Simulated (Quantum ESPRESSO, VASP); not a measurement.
An input for Quantum ESPRESSO (LDA (PZ), PSlibrary ultrasoft (LDA) pseudopotentials):

```
&control
    calculation = 'scf'
    prefix = 'scf'
    outdir = './tmp'
    pseudo_dir = './'
    verbosity = 'high'
    tprnfor = .true.
    tstress = .true.
/
&system
    ibrav = 0
    nat = 2
    ntyp = 1
    ecutwfc = 40
    ecutrho = 240
    occupations = 'smearing'
    smearing = 'fd'
    degauss = 0.0073499
/
&electrons
    conv_thr = 1.0e-11
/
ATOMIC_SPECIES
Be     9.0122  Be.pz-n-rrkjus_psl.1.0.0.UPF
ATOMIC_POSITIONS crystal
Be    0.333333333    0.666666667    0.250000000
Be    0.666666667    0.333333333    0.750000000
K_POINTS automatic
16 16 9  0 0 0
CELL_PARAMETERS angstrom
   1.144999999    -1.983198172     0.000000000
   1.144999999     1.983198172     0.000000000
   0.000000000     0.000000000     3.580000000
```

Task: Write the VASP files for the same calculation.

Result: One set of files that does it:

INCAR:
```
SYSTEM = Be
PREC = Accurate; ENCUT = 300; LREAL = .False.
LASPH = .True.
EDIFF = 1E-6; NELM = 100; ALGO = Normal
ISMEAR = -1; SIGMA = 0.1
ISIF = 2
LWAVE = .False.; LCHARG = .False.
```

KPOINTS:
```
Automatic mesh
0
Gamma
16 16 9
0 0 0
```

### POSCAR
```
Be
1
    1.1450000000    -1.9831980000     0.0000000000
    1.1450000000     1.9831980000     0.0000000000
    0.0000000000     0.0000000000     3.5800000000
Be
2
Direct
  0.3333330000   0.6666670000   0.2500000000
  0.6666670000   0.3333330000   0.7500000000
```

POTCAR, in this order: Be (LDA.64 set). Program: vasp_std.

Both inputs were run and reached self-consistency, which says nothing on mesh or cut-off. Potentials, basis and cut-offs are each code's own, so they don't translate, and total energies aren't comparable.

Both codes use the Perdew-Zunger fit of the LDA here.

The structure is a typed Be crystal (P6_3/mmc). The cell was not relaxed at this level, and it may have been scaled.
